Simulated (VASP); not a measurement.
# Converging a slab model of Li(100)

How far does the level below the vacuum of Li(100) depend on the numerical settings, and how far on the functional?

Method: PBEsol; plane waves and PAW (Li), in the first sound run; inputs show where later runs differ, in VASP 6.6.1.

This is a report of a sequence of runs, with most program output left out.

## (1) Set-up

The cell holds 7 atoms: 7 Li. Its edges and angles: a = 3.490 Å, b = 3.490 Å, c = 28.470 Å, α = 90.0°, β = 90.0°, γ = 90.0°. Vacuum lies along c.

## (2) The base run

The base run sets the number that all others are held against.

Input file INCAR:

```
SYSTEM = Li
PREC = Normal
ENCUT = 350
EDIFF = 1E-06
NELM = 120
ISMEAR = 1
SIGMA = 0.1
LREAL = .FALSE.
ALGO = Normal
GGA = PS
NBANDS = 10
LORBIT = 11
LWAVE = .FALSE.
LCHARG = .FALSE.
KPAR = 4
IDIPOL = 3
LDIPOL = .TRUE.
DIPOL = 0.5 0.5 0.5
LVHAR = .TRUE.
LVACPOTAV = .TRUE.
NEDOS = 1500
```

Input file POSCAR:

```
Li
1.0
    3.4900000000      0.0000000000      0.0000000000
    0.0000000000      3.4900000000      0.0000000000
    0.0000000000      0.0000000000     28.4700000000
Li
7
Direct
    0.0000000000      0.0000000000      0.3161222339
    0.5000000000      0.5000000000      0.3774148226
    0.0000000000      0.0000000000      0.4387074113
    0.5000000000      0.5000000000      0.5000000000
    0.0000000000      0.0000000000      0.5612925887
    0.5000000000      0.5000000000      0.6225851774
    0.0000000000      0.0000000000      0.6838777661
```

Input file KPOINTS:

```
Automatic mesh
0
Gamma
7 7 1
0 0 0
```

Potentials, in the order of the species: Li (PBE family, release 64).

Run with:

```
$ mpirun -np 4 vasp_std
```

Elapsed: 4.2 s, on 4 MPI ranks of Intel Xeon 6975P-C (Granite Rapids), shared host; peak memory 0.69 GiB.

This run has no spin polarisation. Its electron count is odd, so without a moment it is a metal by construction. The PAW data sets were made with PBE, which is usual practice but a small mismatch for other functionals.

Numbers from this step:

| Property | Result |
| --- | --- |
| electronic cycles | 22 |
| electrons | 7 |
| free energy (TOTEN) | -12.95 eV |
| energy at zero smearing | -12.95 eV |
| Fermi energy | -1.488 eV |
| metallic | yes |
| dipole moment | 0, 0, 0 e·Å |
| vacuum levels | 1.548, 1.548 eV |
| work functions of the upper and lower face | 3.036, 3.036 eV |
| highest filled level below the vacuum | 3.036 eV |

The planar average of the electrostatic potential oscillates, so the rows of the table below give means over windows of 1.73 Å about each position, cut where the curve ends. Its maxima inside the range that stand out by 2 % of the span (Å: eV): 10.0: 0.492, 11.7: 0.611, 13.4: 0.667, 15.0: 0.667, 16.8: 0.611, 18.5: 0.492. Its minima: 8.9: -1.78, 10.8: -1.33, 12.5: -1.31, 14.2: -1.28, 16.0: -1.31, 17.7: -1.33, 19.5: -1.78.

Zero at the Fermi level. Table of planar average of the electrostatic potential by height; means over each step:

| height (Å) | planar average of the electrostatic potential (eV) |
| --- | --- |
| 0.86 | 3.04 |
| 2.59 | 3.04 |
| 4.32 | 3.03 |
| 6.05 | 2.96 |
| 7.78 | 1.59 |
| 9.51 | -0.593 |
| 11.24 | -0.324 |
| 12.97 | -0.282 |
| 14.70 | -0.266 |
| 16.43 | -0.312 |
| 18.16 | -0.407 |
| 19.89 | -0.198 |
| 21.62 | 2.73 |
| 23.35 | 3.02 |
| 25.08 | 3.04 |
| 26.81 | 3.04 |

Density of states in the PAW spheres, an atom over height of the layer and energy from the Fermi level.

Ten even steps from '_' (0.000 states/eV) to '@' (0.145 states/eV), each cell a mean:
```
%%@@@@@@@@@@%%
##%%%%%%%%%%##
++++++++++++++
==--==++==--==
++++==--==++++
--====++====--
--------------
::----::----::
..--::::::--..
__..::::::..__
______________
______________
______________
______________
______________
______________
______________
______________
______________
______________
______________
______________
```
Columns: height of the layer (Å) from 9 to 19.5; rows upwards: energy from the Fermi level (eV) from -7.9 to 0.5.

Force by atom:

| atom | x (eV/Å) | y (eV/Å) | z (eV/Å) | size |
| --- | --- | --- | --- | --- |
| Li1 | 0.000 | 0.000 | -0.024 | 0.024 |
| Li2 | 0.000 | 0.000 | 0.114 | 0.114 |
| Li3 | 0.000 | 0.000 | 0.006 | 0.006 |
| Li4 | 0.000 | 0.000 | 0.000 | 0.000 |
| Li5 | 0.000 | 0.000 | -0.006 | 0.006 |
| Li6 | 0.000 | 0.000 | -0.114 | 0.114 |
| Li7 | 0.000 | 0.000 | 0.024 | 0.024 |

The highest filled level lies 3.04 eV below the vacuum at the upper face.

The map of layer states is cut here 0.5 eV above the Fermi level, so it leaves out the states above that.

## (3) Another mesh, mesh points along a 2, k-mesh 2×2×1

The mesh decides how well the Fermi level or the band edge is found.

INCAR, as its differences from that of step 2:

```diff
@@ -14,3 +14,3 @@
 LCHARG = .FALSE.
-KPAR = 4
+NCORE = 4
 IDIPOL = 3
@@ -20,2 +20 @@
 LVACPOTAV = .TRUE.
-NEDOS = 1500
```

POSCAR is that of step 2.

Input file KPOINTS:

```
Automatic mesh
0
Gamma
2 2 1
0 0 0
```

Run with:

```
$ mpirun -np 4 vasp_std
```

The job ended after 1.8 s (4 MPI ranks; peak memory 0.45 GiB).

Numbers from this step:

```
electronic cycles                          : 23
free energy (TOTEN)                        : -12.23 eV
energy at zero smearing                    : -12.22 eV
Fermi energy                               : -1.804 eV
vacuum levels                              : 1.695, 1.695 eV
work functions of the upper and lower face : 3.498, 3.498 eV
highest filled level below the vacuum      : 3.498 eV
```

Force by atom:

| atom | x (eV/Å) | y (eV/Å) | z (eV/Å) | size |
| --- | --- | --- | --- | --- |
| Li1 | 0.000 | 0.000 | 0.061 | 0.061 |
| Li2 | 0.000 | 0.000 | 0.106 | 0.106 |
| Li3 | 0.000 | 0.000 | -0.141 | 0.141 |
| Li4 | 0.000 | 0.000 | 0.000 | 0.000 |
| Li5 | 0.000 | 0.000 | 0.141 | 0.141 |
| Li6 | 0.000 | 0.000 | -0.106 | 0.106 |
| Li7 | 0.000 | 0.000 | -0.061 | 0.061 |

Against the base run its depth below the vacuum changes by +0.46 eV and the energy by +103.6 meV an atom.

## (4) Another mesh, mesh points along a 4, k-mesh 4×4×1

INCAR, as its differences from that of step 3:

```diff
@@ -14,3 +14,4 @@
 LCHARG = .FALSE.
-NCORE = 4
+KPAR = 2
+NCORE = 2
 IDIPOL = 3
```

POSCAR is that of step 3.

Input file KPOINTS:

```
Automatic mesh
0
Gamma
4 4 1
0 0 0
```

Run with:

```
$ mpirun -np 4 vasp_std
```

Elapsed: 2.6 s, on 4 MPI ranks; peak memory 0.6 GiB; 8.6 s of CPU time.

Against the base run its depth below the vacuum changes by +0.04 eV and the energy by +18.1 meV an atom.

## (5) Another mesh, mesh points along a 10, k-mesh 10×10×1

INCAR, as its differences from that of step 4:

```diff
@@ -14,4 +14,3 @@
 LCHARG = .FALSE.
-KPAR = 2
-NCORE = 2
+KPAR = 4
 IDIPOL = 3
```

POSCAR is that of step 4.

Input file KPOINTS:

```
Automatic mesh
0
Gamma
10 10 1
0 0 0
```

Run with:

```
$ mpirun -np 4 vasp_std
```

The job ended after 5.8 s (4 MPI ranks; peak memory 0.75 GiB; 21 s of CPU time).

Against the base run its depth below the vacuum changes by -0.00 eV and the energy by +0.1 meV an atom.

## (6) Comparing the runs

Times are for 4 MPI ranks of Intel Xeon 6975P-C (Granite Rapids), shared host. The runs compared:

| no. | mesh points along a | highest filled level below the vacuum (eV) | energy at zero smearing (eV) | time | memory (GiB) |
| --- | --- | --- | --- | --- | --- |
| 1 | 2 | 3.498 | -12.22 | 1.8 s | 0.45 |
| 2 | 4 | 3.075 | -12.82 | 2.6 s | 0.6 |
| 3 | 10 | 3.032 | -12.95 | 5.8 s | 0.75 |

## (7) Another vacuum, vacuum width 5

Too little vacuum lets the faces of neighbouring images overlap, and too much only costs plane waves.

INCAR is that of step 5.

Input file POSCAR:

```
Li
1.0
    3.4900000000      0.0000000000      0.0000000000
    0.0000000000      3.4900000000      0.0000000000
    0.0000000000      0.0000000000     15.4700000000
Li
7
Direct
    0.0000000000      0.0000000000      0.1616031028
    0.5000000000      0.5000000000      0.2744020685
    0.0000000000      0.0000000000      0.3872010343
    0.5000000000      0.5000000000      0.5000000000
    0.0000000000      0.0000000000      0.6127989657
    0.5000000000      0.5000000000      0.7255979315
    0.0000000000      0.0000000000      0.8383968972
```

Input file KPOINTS:

```
Automatic mesh
0
Gamma
7 7 1
0 0 0
```

Run with:

```
$ mpirun -np 4 vasp_std
```

It took 1.8 s on 4 MPI ranks; peak memory 0.52 GiB; 5.4 s of CPU time.

Numbers from this step:

- electronic cycles: 14
- free energy (TOTEN): -13.02 eV
- energy at zero smearing: -13.02 eV
- Fermi energy: -0.368 eV

Force by atom:

| atom | x (eV/Å) | y (eV/Å) | z (eV/Å) | size |
| --- | --- | --- | --- | --- |
| Li1 | 0.000 | 0.000 | -0.165 | 0.165 |
| Li2 | 0.000 | 0.000 | 0.132 | 0.132 |
| Li3 | 0.000 | 0.000 | 0.004 | 0.004 |
| Li4 | 0.000 | 0.000 | 0.000 | 0.000 |
| Li5 | 0.000 | 0.000 | -0.004 | 0.004 |
| Li6 | 0.000 | 0.000 | -0.132 | 0.132 |
| Li7 | 0.000 | 0.000 | 0.165 | 0.165 |

The program found no flat vacuum in this gap and printed no vacuum level, so no level below the vacuum can be given.

## (8) Another vacuum, vacuum width 8

INCAR is that of step 7.

Input file POSCAR:

```
Li
1.0
    3.4900000000      0.0000000000      0.0000000000
    0.0000000000      3.4900000000      0.0000000000
    0.0000000000      0.0000000000     18.4700000000
Li
7
Direct
    0.0000000000      0.0000000000      0.2165674066
    0.5000000000      0.5000000000      0.3110449377
    0.0000000000      0.0000000000      0.4055224689
    0.5000000000      0.5000000000      0.5000000000
    0.0000000000      0.0000000000      0.5944775311
    0.5000000000      0.5000000000      0.6889550623
    0.0000000000      0.0000000000      0.7834325934
```

KPOINTS is that of step 7.

Run with:

```
$ mpirun -np 4 vasp_std
```

It took 2.4 s on 4 MPI ranks; peak memory 0.57 GiB.

The program found no flat vacuum in this gap and printed no vacuum level, so no level below the vacuum can be given.

## (9) Another vacuum, vacuum width 24

INCAR is that of step 8.

Input file POSCAR:

```
Li
1.0
    3.4900000000      0.0000000000      0.0000000000
    0.0000000000      3.4900000000      0.0000000000
    0.0000000000      0.0000000000     34.4700000000
Li
7
Direct
    0.0000000000      0.0000000000      0.3481288077
    0.5000000000      0.5000000000      0.3987525384
    0.0000000000      0.0000000000      0.4493762692
    0.5000000000      0.5000000000      0.5000000000
    0.0000000000      0.0000000000      0.5506237308
    0.5000000000      0.5000000000      0.6012474616
    0.0000000000      0.0000000000      0.6518711923
```

KPOINTS is that of step 8.

Run with:

```
$ mpirun -np 4 vasp_std
```

Wall time 4.6 s (4 MPI ranks); peak memory 0.75 GiB.

Against the base run its depth below the vacuum changes by +0.00 eV and the energy by -0.0 meV an atom.

## (10) Side by side

Times are for 4 MPI ranks of Intel Xeon 6975P-C (Granite Rapids), shared host. The runs compared:

| no. | vacuum width | electronic cycles | free energy (TOTEN) (eV) | pressure (GPa) | time | memory (GiB) |
| --- | --- | --- | --- | --- | --- | --- |
| 1 | 5 | 14 | -13.02 | -0.7537 | 1.8 s | 0.52 |
| 2 | 8 | 17 | -12.95 | -0.5713 | 2.4 s | 0.57 |
| 3 | 24 | 21 | -12.95 | -0.3026 | 4.6 s | 0.75 |

## (11) A lower cutoff, ENCUT 210

A lower cutoff is cheaper, and the test is whether a potential difference survives it better than the total energy.

INCAR, as its differences from that of step 9:

```diff
@@ -2,3 +2,3 @@
 PREC = Normal
-ENCUT = 350
+ENCUT = 210
 EDIFF = 1E-06
```

Input file POSCAR:

```
Li
1.0
    3.4900000000      0.0000000000      0.0000000000
    0.0000000000      3.4900000000      0.0000000000
    0.0000000000      0.0000000000     28.4700000000
Li
7
Direct
    0.0000000000      0.0000000000      0.3161222339
    0.5000000000      0.5000000000      0.3774148226
    0.0000000000      0.0000000000      0.4387074113
    0.5000000000      0.5000000000      0.5000000000
    0.0000000000      0.0000000000      0.5612925887
    0.5000000000      0.5000000000      0.6225851774
    0.0000000000      0.0000000000      0.6838777661
```

KPOINTS is that of step 9.

Run with:

```
$ mpirun -np 4 vasp_std
```

It took 2.2 s on 4 MPI ranks; peak memory 0.52 GiB; 6.7 s of CPU time.

This step gave:

- electronic cycles: 22
- free energy (TOTEN): -12.94 eV
- energy at zero smearing: -12.94 eV
- Fermi energy: -1.487 eV
- vacuum levels: 1.549, 1.549 eV

Against the base run its depth below the vacuum changes by +0.00 eV and the energy by +0.8 meV an atom.

## (12) A lower cutoff, ENCUT 280

INCAR, as its differences from that of step 11:

```diff
@@ -2,3 +2,3 @@
 PREC = Normal
-ENCUT = 210
+ENCUT = 280
 EDIFF = 1E-06
```

POSCAR is that of step 11.

KPOINTS is that of step 11.

Run with:

```
$ mpirun -np 4 vasp_std
```

Run time: 3 s. Hardware: 4 MPI ranks; peak memory 0.59 GiB.

Numbers from this step:

```yaml
free_energy_toten: -12.95 eV
energy_at_zero_smearing: -12.95 eV
fermi_energy: -1.488 eV
vacuum_levels: 1.548, 1.548 eV
```

Against the base run its depth below the vacuum changes by +0.00 eV and the energy by +0.0 meV an atom.

## (13) Another smearing width, SIGMA 0.02

The width trades sharpness at the Fermi level against the mesh needed.

INCAR, as its differences from that of step 12:

```diff
@@ -2,3 +2,3 @@
 PREC = Normal
-ENCUT = 280
+ENCUT = 350
 EDIFF = 1E-06
@@ -6,3 +6,3 @@
 ISMEAR = 1
-SIGMA = 0.1
+SIGMA = 0.02
 LREAL = .FALSE.
```

POSCAR is that of step 12.

KPOINTS is that of step 12.

Run with:

```
$ mpirun -np 4 vasp_std
```

The job ended after 4.2 s (4 MPI ranks; peak memory 0.69 GiB; 15 s of CPU time).

Numbers from this step:

- electronic cycles: 23
- Fermi energy: -1.476 eV
- vacuum levels: 1.538, 1.538 eV
- work functions of the upper and lower face: 3.014, 3.014 eV
- highest filled level below the vacuum: 3.014 eV

Against the base run its depth below the vacuum changes by -0.02 eV and the energy by +0.2 meV an atom.

## (14) Another smearing width, SIGMA 0.4

INCAR, as its differences from that of step 13:

```diff
@@ -6,3 +6,3 @@
 ISMEAR = 1
-SIGMA = 0.02
+SIGMA = 0.4
 LREAL = .FALSE.
```

POSCAR is that of step 13.

KPOINTS is that of step 13.

Run with:

```
$ mpirun -np 4 vasp_std
```

Run time: 4.2 s. Hardware: 4 MPI ranks; peak memory 0.69 GiB.

Numbers from this step:

- electronic cycles: 22
- free energy (TOTEN): -12.94 eV
- energy at zero smearing: -12.94 eV
- Fermi energy: -1.505 eV
- vacuum levels: 1.542, 1.542 eV
- work functions of the upper and lower face: 3.047, 3.047 eV
- highest filled level below the vacuum: 3.047 eV

Against the base run its depth below the vacuum changes by +0.01 eV and the energy by +1.8 meV an atom.

## (15) All levels side by side

Times are for 4 MPI ranks of Intel Xeon 6975P-C (Granite Rapids), shared host. The series side by side:

| no. | run | electronic cycles | cutoff used less the lowest (eV) | pressure (GPa) | highest filled level below the vacuum (eV) | time | memory (GiB) |
| --- | --- | --- | --- | --- | --- | --- | --- |
| 1 | base run | 22 | 140 | -0.3664 | 3.036 | 4.2 s | 0.69 |
| 2 | series over the cutoff | 22 | 0 | -0.3734 | 3.036 | 2.2 s | 0.52 |
| 3 | series over the cutoff | 22 | 70 | -0.3663 | 3.036 | 3 s | 0.59 |
| 4 | series over the smearing | 23 | 140 | -0.3647 | 3.014 | 4.2 s | 0.69 |
| 5 | series over the smearing | 22 | 140 | -0.3623 | 3.047 | 4.2 s | 0.69 |

## (16) Another level, functional LDA, disp none

This step: LDA; plane waves and PAW (Li) (VASP 6.6.1).

Beside the numerical settings stands the choice of exchange and correlation.

INCAR, as its differences from that of step 14:

```diff
@@ -6,6 +6,6 @@
 ISMEAR = 1
-SIGMA = 0.4
+SIGMA = 0.1
 LREAL = .FALSE.
 ALGO = Normal
-GGA = PS
+GGA = CA
 NBANDS = 10
```

POSCAR is that of step 14.

KPOINTS is that of step 14.

Run with:

```
$ mpirun -np 4 vasp_std
```

Elapsed: 3.2 s, on 4 MPI ranks; peak memory 0.61 GiB; 11 s of CPU time.

The PAW data sets were made with PBE, though LDA sets exist; this is a small mismatch.

This step gave:

| Item | Value |
| --- | --- |
| free energy (TOTEN) | -13.32 eV |
| energy at zero smearing | -13.32 eV |
| Fermi energy | -1.569 eV |
| vacuum levels | 1.528, 1.528 eV |
| work functions of the upper and lower face | 3.097, 3.097 eV |
| highest filled level below the vacuum | 3.097 eV |

Force by atom:

| atom | x (eV/Å) | y (eV/Å) | z (eV/Å) | size |
| --- | --- | --- | --- | --- |
| Li1 | 0.000 | 0.000 | 0.031 | 0.031 |
| Li2 | 0.000 | 0.000 | 0.114 | 0.114 |
| Li3 | 0.000 | 0.000 | 0.004 | 0.004 |
| Li4 | 0.000 | 0.000 | 0.000 | 0.000 |
| Li5 | 0.000 | 0.000 | -0.004 | 0.004 |
| Li6 | 0.000 | 0.000 | -0.114 | 0.114 |
| Li7 | 0.000 | 0.000 | -0.031 | 0.031 |

Against the base run its depth below the vacuum changes by +0.06 eV.

## (17) Another level, functional PBE, disp none

This step: PBE; plane waves and PAW (Li) (VASP 6.6.1).

INCAR, as its differences from that of step 16:

```diff
@@ -9,3 +9,3 @@
 ALGO = Normal
-GGA = CA
+GGA = PE
 NBANDS = 10
```

POSCAR is that of step 16.

KPOINTS is that of step 16.

Run with:

```
$ mpirun -np 4 vasp_std
```

It took 4.2 s on 4 MPI ranks; peak memory 0.7 GiB.

Against the base run its depth below the vacuum changes by -0.02 eV.

## (18) Another level, functional RPBE, disp none

This step: RPBE; plane waves and PAW (Li) (VASP 6.6.1).

INCAR, as its differences from that of step 17:

```diff
@@ -9,3 +9,3 @@
 ALGO = Normal
-GGA = PE
+GGA = RP
 NBANDS = 10
```

POSCAR is that of step 17.

KPOINTS is that of step 17.

Run with:

```
$ mpirun -np 4 vasp_std
```

Run time: 4.2 s. Hardware: 4 MPI ranks; peak memory 0.7 GiB.

Against the base run its depth below the vacuum changes by -0.06 eV.

## (19) Another level, functional optB88-vdW, disp nonlocal

This step: optB88-vdW; plane waves and PAW (Li) (VASP 6.6.1).

INCAR, as its differences from that of step 18:

```diff
@@ -9,3 +9,8 @@
 ALGO = Normal
-GGA = RP
+GGA = BO
+AGGAC = 0
+LUSE_VDW = .TRUE.
+PARAM1 = 0.1833333333
+PARAM2 = 0.22
+LASPH = .TRUE.
 NBANDS = 10
```

POSCAR is that of step 18.

KPOINTS is that of step 18.

Run with:

```
$ mpirun -np 4 vasp_std
```

The job ended after 41 s (4 MPI ranks; peak memory 1.6 GiB).

Against the base run its depth below the vacuum changes by +0.07 eV.

## (20) Another level, functional r2SCAN, disp none

This step: r2SCAN; plane waves and PAW (Li) (VASP 6.6.1).

INCAR, as its differences from that of step 19:

```diff
@@ -9,7 +9,3 @@
 ALGO = Normal
-GGA = BO
-AGGAC = 0
-LUSE_VDW = .TRUE.
-PARAM1 = 0.1833333333
-PARAM2 = 0.22
+METAGGA = R2SCAN
 LASPH = .TRUE.
```

POSCAR is that of step 19.

KPOINTS is that of step 19.

Run with:

```
$ mpirun -np 4 vasp_std
```

It took 12 s on 4 MPI ranks; peak memory 0.74 GiB.

Against the base run its depth below the vacuum changes by -0.03 eV.

## (21) The series together

Times are for 4 MPI ranks of Intel Xeon 6975P-C (Granite Rapids), shared host. The series side by side:

| no. | functional | highest filled level below the vacuum (eV) | time | memory (GiB) |
| --- | --- | --- | --- | --- |
| 1 | LDA | 3.097 | 3.2 s | 0.61 |
| 2 | PBE | 3.014 | 4.2 s | 0.7 |
| 3 | RPBE | 2.972 | 4.2 s | 0.7 |
| 4 | optB88-vdW | 3.105 | 41 s | 1.6 |
| 5 | r2SCAN | 3.001 | 12 s | 0.74 |

## (22) All runs together

This step: slab, study of settings, base PBEsol; plane waves and PAW (VASP 6.6.1).

No new run; the numbers come from the runs before.

Numbers from this step:

* highest filled level below the vacuum: 3.036 eV

Energies of other functionals are not comparable and are left out. All runs:

| change from the base run | level below the vacuum (eV) | shift (eV) | energy change (meV/atom) | core seconds |
| --- | --- | --- | --- | --- |
| base | 3.036 | 0 | 0 | 16.8 |
| mesh 2 x 2 | 3.498 | 0.463 | 103.6 | 7.2 |
| mesh 4 x 4 | 3.075 | 0.039 | 18.1 | 10.4 |
| mesh 10 x 10 | 3.032 | -0.003 | 0.1 | 23.2 |
| vacuum 5 A | - | - | -9.6 | 7.2 |
| vacuum 8 A | - | - | -0.5 | 9.6 |
| vacuum 24 A | 3.036 | 0 | 0 | 18.4 |
| cutoff 210 eV | 3.036 | 0 | 0.8 | 8.8 |
| cutoff 280 eV | 3.036 | 0 | 0 | 12 |
| smearing 0.02 eV | 3.014 | -0.021 | 0.2 | 16.8 |
| smearing 0.4 eV | 3.047 | 0.012 | 1.8 | 16.8 |
| LDA | 3.097 | 0.061 | - | 12.8 |
| PBE | 3.014 | -0.022 | - | 16.8 |
| RPBE | 2.972 | -0.064 | - | 16.8 |
| optB88-vdW | 3.105 | 0.069 | - | 164 |
| r2SCAN | 3.001 | -0.034 | - | 48.8 |

## (23) What came out

- highest filled level below the vacuum: 3.04 eV

In words: The base run puts the highest filled level 3.04 eV below the vacuum at the upper face. Among the meshes tried the largest shift is 0.46 eV (mesh 2 x 2, at 0.43 times the cost). The vacuum widths shift it by about 0.01 eV or less. The lower cutoffs shift it by about 0.01 eV or less. Among the smearing widths the largest shift is -0.02 eV (smearing 0.02 eV, at 1 times the cost). With vacuum 5 A and vacuum 8 A no flat vacuum forms, so no level is given there, and the line on vacuum widths holds for the others alone. The functionals span 0.13 eV, from RPBE to optB88-vdW. The program warns that it found no field-free region at its default tolerance, also in runs whose level could not be checked against a flat part of the potential; that adds doubt to those levels. The thickness of the slab was not varied, and the small cell can't reconstruct. Costs come from a shared host, and the base run also writes a finer density of states, so small ratios mean little. All runs hold the atoms as cut and share one family of PAW data sets, so relaxation and each functional's own lattice are left out. LASPH is on in the runs with optB88-vdW and r2SCAN and off in those with LDA, PBE, PBEsol and RPBE, so these rows differ in more than the functional.

[Lines on the potential files, build, host, timing and source positions are cut from VASP's logs without a mark.]

[Logs are printed without paths, hosts, clocks, repeated set-up lines and the standing remarks that a program may print on its own settings, such as how far it seeks lower states.]

[Hosts, paths, dates, database ids (printed as entryN), source tags and the programs' standing remarks are cut or masked in the printed files.]

[Runs that stopped without an error message from VASP are left out.]

[In band tables of VASP the shares of atoms and orbitals are scaled to a sum of 1 inside the atoms' spheres.]
